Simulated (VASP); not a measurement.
Calculation: PBEsol GGA, VASP's PBE PAW potentials (set 64) (plane waves; VASP 6.6.1). For the alloy's cell: Numerical set-up: 520 eV cut-off, 13×13×4 Γ-centred mesh, tetrahedra with Blöchl corrections, potentials Nb_sv N C.

| end member | E (eV/atom) | V (Å³/atom) | gap (eV) |
|---|---|---|---|
| NbC (rock salt) | -10.9286 | 11.00 | 0.00 |
| NbN (rock salt) | -10.9512 | 10.48 | 0.00 |

An ordered cell with a fraction 0.50 of the second end member relaxes to

Space group R-3m, hexagonal axes (No. 166); a = b = 3.1159 Å, c = 30.6916 Å, α = β = 90.00°, γ = 120.00°

```csv
atom,site,symmetry,x,y,z
Nb,6c,3m,0.0000,0.0000,0.2500
Nb,3b,-3m,0.0000,0.0000,0.5000
Nb,3a,-3m,0.0000,0.0000,0.0000
N,6c,3m,0.0000,0.0000,0.1258
C,6c,3m,0.0000,0.0000,0.3757
```
(The calculation used a cell of 8 atoms; values per cell refer to that cell.)

Q: Estimate the mixing energy, the deviation from a linear volume and the gap.

A: Its energy is -10.9450 eV/atom, so the mixing energy is -5 meV/atom. The volume of 10.75 Å³/atom lies +0.1 % from the linear mean. The cell is without a gap at this level.
